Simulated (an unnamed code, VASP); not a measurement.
**AlAs (honeycomb AlAs, 1 layer): VASP beside the unnamed code**

One calculation is typed for both programs; each brings its own data sets. How far apart do they land? Of the first pair: The structure shown is the start of the unnamed-code relaxation below; VASP solves that cell, so the two are compared at the walk's first step.

Program: the unnamed code. Level of theory: plane waves, with VASP 6.6.1 beside it; PBE. Results are calculated unless marked as measured.

## 1. The starting structure

The cell holds 2 atoms: 1 As and 1 Al. Cell: a = 4.070 Å, b = 4.070 Å, c = 16.500 Å, α = 90.0°, β = 90.0°, γ = 120.0°. Vacuum lies along c.

## 2. The unnamed code: relaxation, PBE

The unnamed code runs on its default PAW (the set named soft_2) files.

The two programs are compared at the cell with which this relaxation starts, whose forces are those of its first step.

The input, input.yaml:

```yaml
crystal:
  lattice:
    - [4.07, 0.0, 0.0]
    - [-2.035, 3.5247233934, 0.0]
    - [0.0, 0.0, 16.5]
  atoms:
    - { symbol: As, position: [0.6666666667, 0.3333333333, 0.4848484848] }
    - { symbol: Al, position: [0.3333333333, 0.6666666667, 0.5151515152] }
kpoints:
  mp_grid: { grid: [12, 12, 1] }
hamiltonian:
  xc: pbe
scf:
  occupations: { method: fermi_dirac, width: 0.05 }
  convergence: { dr2_threshold: 1.0e-08 }
efield:
  axis: 3
  dipole_correction: true
  ramp_position: 0.97
  ramp_width: 0.04
relax:
  f_tol: 0.01
  cell: { fix: [c, alpha, beta] }
output:
  write_potential: true
  write_density: true
  volumetric_format: npy
```

Started as:

```console
> dft run input.yaml --threads 4 --pin off --max-ram 8192MiB --backend cpu --events-out ev --progress --plain --runs-dir out
```

Numbers of over 12 decimals in the logs are rounded to 6 here.

Log:

```text
Warning: relax.cell: scf.convergence.dr2_threshold = 1e-8 eV is looser than the 2e-10 eV advised for a relaxation that steers and ends on the stress (1e-10 eV for each atom of the cell: 2). What an SCF threshold leaves in a stress goes as its square root, and in the free energy as the threshold itself, and one threshold admits the most on a small cell: [figures from the program's tests cut] Set scf.convergence.dr2_threshold to 2e-10 eV or tighter. The threshold is an SCF's pass mark: one that does not reach it within its budget of iterations ends unconverged, or closes short of it on a stop that the run arms, and scf.convergence.dr2_threshold's page says what that costs each kind of run
Engine: dft, aarch64-unknown-linux-gnu
Pseudopotentials: kind: paw
Pseudopotential: As, paw, valence charge 15, recommended cutoff 420 eV (normal), As.paw
Pseudopotential: Al, paw, valence charge 3, recommended cutoff 420 eV (normal), Al.paw
Functional definition: PBE
  parameter kappa = 0.804
  parameter beta = 0.066725
  exchange = pbe_x(kappa = kappa, mu = beta*pi^2/3)
  correlation = pbe_c(beta = beta)
Crystal: 2 atoms, lattice volume = 236.703 Å³
Basis set: ecut = 420 eV, 4603 PW (Γ), exchange–correlation on 60×60×240 points (8 copies of the dense FFT grid, shifted against one another)
Bands: 13, of which v1, the nominal top of the filled ones, is band 9 counted from 1 (8 counted from 0)
Symmetry: 6 space group operations
Space group: P3m1 (ITA 156), of the structure as read, at distance tolerance 6.2e-5 Å
k-points: 19 of 144 (time reversal used)
Non-local potential: As, projectors of the file, l = 0: 2, l = 1: 2, l = 2: 3, l = 3: 1
Non-local potential: Al, projectors of the file, l = 0: 2, l = 1: 2, l = 2: 1
PAW form: soft (Blöchl's): semilocal exchange-correlation on the pseudo side does not see the compensation charge
PAW one-centre angular grid: As, 590 points (default); XC on 64 Gauss nodes
PAW one-centre angular grid: Al, 110 points (default); XC on 64 Gauss nodes
Initial density: superposition of atomic densities (neutral atoms: chi_scale 0, normalization atom), corrected by the library's trained network
Initial wavefunctions: pseudopotential atomic-orbital guess
Functional: x = pbe(κ = 0.804, μ = 0.219515), c = pbe(β = 0.066725)
SCF iter   1: F=—  HF=-5393.600605 eV  |F-HF|=—  |Δ(HF+E_count)|=         —  Δρ=1.87e-3  dr2=1.40e-2  ethr=1.77e-3  p=0.065 e·Å  D=4.96e-2 V/Å  ΔV_dip=-0.82 eV  dr2_dipole=6.82e-5  V_vac-E_F(+/−)=3.74/4.56 eV  ⟨swp⟩=6.8  Hψ=1721  notcnv=0
efield: sawtooth ramp at fractional position 0.9700 (set: `efield.ramp_position`, or a place that a band, a saddle search or an elastic batch's reference lends), width 0.0400; the density the first Hamiltonian is built on has a dipole p = 0.065 e·Å; the dipole correction subtracts the counter field D = 4.96e-2 V/Å, which shifts the + side's vacuum level by -0.82 eV against the − side's; the planar-averaged density in the ramp window peaks in size at 4.0e-5 e/Å³
preconditioner: auto → none  [insulator: Δε(μ)=1.685 eV  Ē_g=8.493 eV  σ=0.050 eV  W_gap=1.00  n_scr=8 (ndim 8)  ℏωp=6.8 eV  f_vac=0.707  D(μ)=0.00/eV (n_scr^D=0)  ε∞_Penn≈1.6]
SCF iter   2: F=—  HF=-5393.602745 eV  |F-HF|=—  |Δ(HF+E_count)|=   2.14e-3  Δρ=8.48e-4  dr2=4.63e-3  ethr=7.77e-5  p=0.058 e·Å  D=4.45e-2 V/Å  ΔV_dip=-0.73 eV  dr2_dipole=8.37e-4  V_vac-E_F(+/−)=3.91/4.64 eV  ⟨swp⟩=2.7  Hψ=541  notcnv=0
SCF iter   3: F=—  HF=-5393.603771 eV  |F-HF|=—  |Δ(HF+E_count)|=   1.03e-3  Δρ=5.48e-4  dr2=4.30e-3  ethr=2.57e-5  p=0.078 e·Å  D=5.98e-2 V/Å  ΔV_dip=-0.99 eV  dr2_dipole=8.51e-4  V_vac-E_F(+/−)=3.78/4.77 eV  ⟨swp⟩=2.5  Hψ=391  notcnv=0
SCF iter   4: F=—  HF=-5393.603159 eV  |F-HF|=—  |Δ(HF+E_count)|=   6.12e-4  Δρ=1.87e-4  dr2=8.23e-5  ethr=2.39e-5  p=0.069 e·Å  D=5.24e-2 V/Å  ΔV_dip=-0.86 eV  dr2_dipole=3.44e-6  V_vac-E_F(+/−)=3.87/4.73 eV  ⟨swp⟩=2.1  Hψ=358  notcnv=0
SCF iter   5: F=—  HF=-5393.603290 eV  |F-HF|=—  |Δ(HF+E_count)|=   1.31e-4  Δρ=5.50e-5  dr2=5.28e-6  ethr=4.57e-7  p=0.069 e·Å  D=5.29e-2 V/Å  ΔV_dip=-0.87 eV  dr2_dipole=5.37e-8  V_vac-E_F(+/−)=3.87/4.74 eV  ⟨swp⟩=2.2  Hψ=392  notcnv=0
SCF iter   6: F=—  HF=-5393.603310 eV  |F-HF|=—  |Δ(HF+E_count)|=   2.06e-5  Δρ=6.08e-6  dr2=1.12e-7  ethr=2.94e-8  p=0.069 e·Å  D=5.31e-2 V/Å  ΔV_dip=-0.88 eV  dr2_dipole=3.55e-9  V_vac-E_F(+/−)=3.87/4.74 eV  ⟨swp⟩=2.1  Hψ=366  notcnv=0
SCF iter   7: F=-5393.603310 eV  HF=-5393.603310 eV  |F-HF|=3.47e-10  |Δ(HF+E_count)|=   6.30e-8  Δρ=1.39e-6  dr2=5.61e-9  ethr=5.56e-11  p=0.069 e·Å  D=5.31e-2 V/Å  ΔV_dip=-0.88 eV  dr2_dipole=3.26e-10  V_vac-E_F(+/−)=3.87/4.74 eV  ⟨swp⟩=7.1  Hψ=1521  notcnv=0
[...]
SCF iter   4: F=—  HF=-5393.606477 eV  |F-HF|=—  |Δ(HF+E_count)|=   9.00e-6  Δρ=3.39e-5  dr2=3.19e-6  ethr=2.84e-7  p=0.067 e·Å  D=5.12e-2 V/Å  ΔV_dip=-0.84 eV  dr2_dipole=2.38e-7  V_vac-E_F(+/−)=3.88/4.72 eV  ⟨swp⟩=2.0  Hψ=284  notcnv=0
SCF iter   5: F=—  HF=-5393.606480 eV  |F-HF|=—  |Δ(HF+E_count)|=   3.29e-6  Δρ=6.67e-6  dr2=8.28e-8  ethr=1.77e-8  p=0.067 e·Å  D=5.12e-2 V/Å  ΔV_dip=-0.85 eV  dr2_dipole=2.52e-9  V_vac-E_F(+/−)=3.88/4.72 eV  ⟨swp⟩=2.0  Hψ=301  notcnv=0
SCF iter   6: F=-5393.606480 eV  HF=-5393.606480 eV  |F-HF|=1.74e-9  |Δ(HF+E_count)|=   8.26e-8  Δρ=1.09e-6  dr2=2.11e-9  ethr=5.56e-11  p=0.067 e·Å  D=5.12e-2 V/Å  ΔV_dip=-0.85 eV  dr2_dipole=1.26e-13  V_vac-E_F(+/−)=3.88/4.72 eV  ⟨swp⟩=7.0  Hψ=1475  notcnv=0
SCF 2 converged in 6 iterations: F = -5393.606480 eV  dr2 = 2.11e-9
relax step   2: F+E_penalty+E_count = -5393.60648031 eV  Δ(F+E_penalty+E_count) = -3.170e-3 eV  max|allowed force component| = 5.851e-2 eV/Å  Δτ_max = 0.0116 Å  P = -0.076 GPa  Ω = 235.647 Å³  energy of the carried Pulay correction = +3.632e-5 eV  fix = [c, alpha, beta]  reactions: c -0.019 GPa  (6 SCF iters, accepted)
[...]
relax step   3: F+E_penalty+E_count = -5393.60766363 eV  Δ(F+E_penalty+E_count) = -1.183e-3 eV  max|allowed force component| = 7.755e-3 eV/Å  Δτ_max = 0.0158 Å  P = +0.002 GPa  Ω = 235.199 Å³  energy of the carried Pulay correction = +5.181e-5 eV  fix = [c, alpha, beta]  reactions: c -0.002 GPa  (6 SCF iters, accepted)
[...]
relax step   4: F+E_penalty+E_count = -5393.60761217 eV  Δ(F+E_penalty+E_count) = +5.147e-5 eV  max|allowed force component| = 7.789e-3 eV/Å  Δτ_max = 0.0000 Å  P = +0.002 GPa  Ω = 235.199 Å³  fix = [c, alpha, beta]  reactions: c -0.002 GPa  stress off target by 3.44e-3 GPa on what of the cell is left free  SCF on the basis re-selected at this cell (its energy is not comparable with the rows above)  (3 SCF iters)
basis re-selected at this cell: Δ(F+E_penalty+E_count) = +5.147e-5 eV, ΔP = -0.000 GPa vs the last step (what re-selecting the basis moved, of the pressure what is left beyond the Pulay correction that the steps carried, after the strain that the cell walked since its last selection, with what the two solves' SCF thresholds leave and, on support functions, any second-order correction that the steps lacked; it is no m [...]
SCF converged after 3 iterations
Free energy (F): -5393.607612 eV
Harris-Foulkes:  -5393.607612 eV  (|F-HF|=5.42e-9)
Internal energy: -5393.607612 eV  (E = F + TS)
E sigma→0 (E₀):  -5393.607612 eV
Fermi energy:    -2.099312 eV
Dipole field:    D = 0.048259 V/Å  (p = 0.062726 e·Å, saw-weighted, corrected)
Work function:   Φ+ = 3.9120 eV   Φ− = 4.7083 eV
Levels:          The Fermi level and band energies are counted from a zero that moves with the ramp; work functions are not
--- Per-component energies (eV) ---
  E_band       = -429.233367
  E_kinetic    = 124.040307
  E_local      = -6486.321297  (includes V_loc(G=0)·N_el)
  E_nonlocal   = -659.852721
  E_hartree    = 3235.532878
  E_xc         = -117.397666
  E_vxc        = -106.052423  (∫ρ·V_xc dr)
  E_paw        = -2302.837315  (= ΣΔE_a)
  E_vpaw       = 227.896057  (= ΣTr[D̂ρ^β])
  E_aug_tail   = 0.000006  (compensation charges beyond the density's cutoff)
  E_efield     = 0.001514  (sawtooth field / dipole correction)
  E_vefield    = -0.011355  (∫n·V_field dr)
  E_ewald      = 813.226682
  E_smearing   = -0.000000  (= −TS)
  E_closure    = -0.000000  (closes the sum)
  Σ components = -5393.607612   (vs F -5393.607612, Δ=0.00e0)
--- Forces (eV/Å), atoms counted from 1 ---
  atom   1  As    -0.00000000     0.00000000     0.00782073
  atom   2  Al     0.00000000    -0.00000000    -0.00775652
  max |Σ_I F_I| component: 6.42e-5 eV/Å
--- Stress (GPa, compression-positive) ---
        0.003435       0.000000      -0.000000
        0.000000       0.003435      -0.000000
       -0.000000      -0.000000      -0.002287
  P = ⅓ Tr σ = 0.0015 GPa (0.015 kbar)
--- Band table (eV; the first three rows and the last of 19) ---
  k-point 0: bands = [... 5 lower, -13.8377, -5.0191, -3.5532, -3.5532, -1.2758, 0.7337, 1.7474, 1.7474]
  k-point 1: bands = [... 5 lower, -13.7827, -4.9999, -4.0824, -3.6519, -0.8170, 0.8432, 1.6538, 1.9901]
  k-point 2: bands = [... 5 lower, -13.6235, -5.3904, -4.5451, -3.8932, -0.2983, 0.8809, 1.9443, 2.4361]
  k-point 18: bands = [... 5 lower, -12.5702, -7.9019, -6.1767, -2.9832, -0.8294, 2.0426, 3.3007, 3.9688]
--- Relaxed structure (3 steps of the walk, 3 accepted, 1 SCFs on fresh bases) ---
  F+E_penalty+E_count = -5393.60761217 eV   max|allowed force component| = 7.789e-3 eV/Å   (the final SCF, on the basis selected at the relaxed cell)
  cell:  # Å, volume = 235.1986 Å³
    - [4.057048, 0.0, 0]
    - [-2.028524, 3.513506, 0]
    - [0, 0, 16.5]
  atoms:
    - { symbol: As, position: [0.666667, 0.333333, 0.486505] }
    - { symbol: Al, position: [0.333333, 0.666667, 0.513495] }
```

The job ended after 5 s (4 threads of Arm Neoverse V2, shared host; peak memory 0.49 GiB).

## 3. VASP: single point, PBE, start cell, pair 1

The same cell, functional, mesh and smearing now go to VASP, with its own data sets.

Lines of VASP's logs that name or quote its potential files are left out.

The input, INCAR:

```
SYSTEM = AlAs
PREC = Accurate
ENCUT = 400
EDIFF = 1E-06
NELM = 120
ISMEAR = -1
SIGMA = 0.05
LREAL = .FALSE.
ALGO = Normal
GGA = PE
NBANDS = 10
LORBIT = 11
LWAVE = .FALSE.
LCHARG = .FALSE.
ISIF = 2
LDIPOL = .TRUE.
IDIPOL = 3
DIPOL = 0.5 0.5 0.5
LVHAR = .TRUE.
LASPH = .TRUE.
GGA_COMPAT = .FALSE.
EFERMI = MIDGAP
NELMDL = -8
```

The input, POSCAR:

```
AlAs
1.0
    4.0700000000      0.0000000000      0.0000000000
   -2.0350000000      3.5247230000      0.0000000000
    0.0000000000      0.0000000000     16.5000000000
As Al
1 1
Direct
    0.6666667140      0.3333334279      0.4848484848
    0.3333333807      0.6666667612      0.5151515152
```

The input, KPOINTS:

```
Automatic mesh
0
Gamma
12 12 1
0 0 0
```

Potentials, in the order of the species: As and Al (PBE family, release 64).

Started as:

```console
> mpirun -np 1 vasp_std
```

Log:

```text
[banner, memory and clock lines left out]
running    1 mpi-ranks, on    1 nodes
 distrk:  each k-point on    1 cores,    1 groups
 distr:  one band on    1 cores,    1 groups

 POSCAR found type information on POSCAR AsAl
 POSCAR found :  2 types and       2 ions
 LDA part: xc-table for (Slater+PW92), standard interpolation
 POSCAR, INCAR and KPOINTS ok, starting setup
 FFT: planning ... GRIDC
 FFT: planning ... GRID_SOFT
 FFT: planning ... GRID
 WAVECAR not read
 entering main loop
       N       E                     dE             d eps       ncg     rms          rms(c)
DAV:   1     0.317059719584E+02    0.31706E+02   -0.20063E+03   380   0.409E+02
DAV:   2    -0.554710090219E+01   -0.37253E+02   -0.35510E+02   528   0.769E+01
DAV:   3    -0.877046815384E+01   -0.32234E+01   -0.32136E+01   476   0.279E+01
DAV:   4    -0.885295879504E+01   -0.82491E-01   -0.82476E-01   586   0.526E+00
DAV:   5    -0.885380765167E+01   -0.84886E-03   -0.84885E-03   562   0.426E-01
DAV:   6    -0.885381266826E+01   -0.50166E-05   -0.50173E-05   588   0.414E-02
DAV:   7    -0.885381282445E+01   -0.15619E-06   -0.15551E-06   576   0.531E-03
DAV:   8    -0.885381282618E+01   -0.17230E-08   -0.18173E-08   500   0.615E-04    0.340E+00
DAV:   9    -0.845095068952E+01    0.40286E+00   -0.10949E+00   462   0.334E+00    0.186E+00
DAV:  10    -0.838830144650E+01    0.62649E-01   -0.27442E-01   576   0.195E+00    0.766E-01
DAV:  11    -0.837766571606E+01    0.10636E-01   -0.30681E-02   564   0.785E-01    0.171E-01
DAV:  12    -0.837618366140E+01    0.14821E-02   -0.54278E-03   574   0.311E-01    0.906E-02
DAV:  13    -0.837543993052E+01    0.74373E-03   -0.92181E-04   554   0.132E-01    0.363E-02
DAV:  14    -0.837495996828E+01    0.47996E-03   -0.88814E-04   520   0.105E-01    0.299E-02
DAV:  15    -0.837546207475E+01   -0.50211E-03   -0.29127E-04   428   0.750E-02    0.149E-02
DAV:  16    -0.837555867298E+01   -0.96598E-04   -0.69629E-05   466   0.382E-02    0.901E-03
DAV:  17    -0.837566116034E+01   -0.10249E-03   -0.73431E-05   420   0.298E-02    0.985E-03
DAV:  18    -0.837570907272E+01   -0.47912E-04   -0.19654E-06   500   0.626E-03    0.465E-03
DAV:  19    -0.837591969646E+01   -0.21062E-03   -0.27746E-05   456   0.166E-02    0.279E-03
DAV:  20    -0.837595512680E+01   -0.35430E-04   -0.23414E-06   506   0.524E-03    0.116E-03
DAV:  21    -0.837598216721E+01   -0.27040E-04   -0.26805E-06   450   0.510E-03    0.895E-04
DAV:  22    -0.837598486548E+01   -0.26983E-05   -0.96752E-08   542   0.118E-03    0.326E-04
DAV:  23    -0.837598755195E+01   -0.26865E-05   -0.16541E-07   438   0.128E-03    0.392E-04
DAV:  24    -0.837598839603E+01   -0.84408E-06   -0.54350E-08   434   0.738E-04
   1 F= -.83759884E+01 E0= -.83759884E+01  d E =-.196469E-08
```

(Continued in part 2 of 2.)

[Lines on the potential files, build, host, timing and source positions are cut from VASP's logs without a mark.]

[Logs are printed without paths, hosts, clocks, repeated set-up lines and the standing remarks that a program may print on its own settings, such as how far it seeks lower states.]

[Hosts, paths, dates, database ids (printed as entryN), source tags and the programs' standing remarks are cut or masked in the printed files.]

[VASP runs that did not converge can be left out without a line of their own.]
